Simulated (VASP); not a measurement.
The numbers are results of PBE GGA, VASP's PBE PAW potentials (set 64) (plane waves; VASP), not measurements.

VASP ran on this input.

KPOINTS:
```
Automatic mesh
0
Gamma
7 7 4
0 0 0
```

File POSCAR:
```
CdI2
1
    1.7596370813    -3.0478361107     0.0000000000
    1.7596370813     3.0478361107    -0.0000000000
   -0.0000000000    -0.0000000000     5.9963913763
Cd I
1 2
Direct
  1.0000000000   0.0000000000   1.0000000000
  0.3333330000   0.6666670000   0.2978460031
  0.6666670000   0.3333330000   0.7021539969
```

**INCAR**
```
! general
SYSTEM  = CdI2
PREC    = Accurate
ENCUT   = 500
LREAL   = .FALSE.
LASPH   = .TRUE.

! electronic loop
EDIFF   = 1E-6
NELM    = 100
ALGO    = Normal
LMAXMIX = 4

! smearing
ISMEAR  = 0
SIGMA   = 0.05

! functional
GGA     = PE

! ions
IBRION  = 2
NSW     = 40
ISIF    = 3
EDIFFG  = -0.02
PSTRESS = 450

! output
LWAVE   = .FALSE.
LCHARG  = .FALSE.
```

POTCAR, in this order: Cd I (PBE.64 set). Program: vasp_std.

The relaxation has no dispersion term. At 45 GPa the layers are pressed together, so this matters less for their distance than at zero pressure.

Question: Predict the energy per atom (σ→0), volume per atom.

Answer: 
| Item | Value |
|---|---|
| energy per atom (σ→0) | -0.514 eV/atom |
| volume per atom | 21.32 Å^3/atom |

**OSZICAR**
```
...
DAV:   2    -0.154673877680E+01    0.28973E-01   -0.71617E-02  2156   0.423E+00    0.560E-01
DAV:   3    -0.154206902735E+01    0.46697E-02   -0.88642E-03  2446   0.983E-01    0.456E-01
DAV:   4    -0.154096321175E+01    0.11058E-02   -0.19013E-03  2104   0.295E-01    0.131E-01
DAV:   5    -0.154091622860E+01    0.46983E-04   -0.37269E-04  2491   0.296E-01    0.856E-02
DAV:   6    -0.154091324946E+01    0.29791E-05   -0.53184E-05  2125   0.879E-02    0.231E-02
DAV:   7    -0.154091181450E+01    0.14350E-05   -0.57890E-06  2452   0.355E-02    0.141E-02
DAV:   8    -0.154091235430E+01   -0.53980E-06   -0.95329E-07  1054   0.968E-03
   5 F= 0.16420100E+02 E0= 0.16420304E+02  d E =-.106687E-02
```

The compound is CdI2 in the 1T layered structure. This run relaxes it under an external pressure of 45 GPa. F and E0 in the last line of OSZICAR include the pressure–volume term, which the energy per atom above leaves out. Symmetry was kept, so distortions that lower it aren't found.
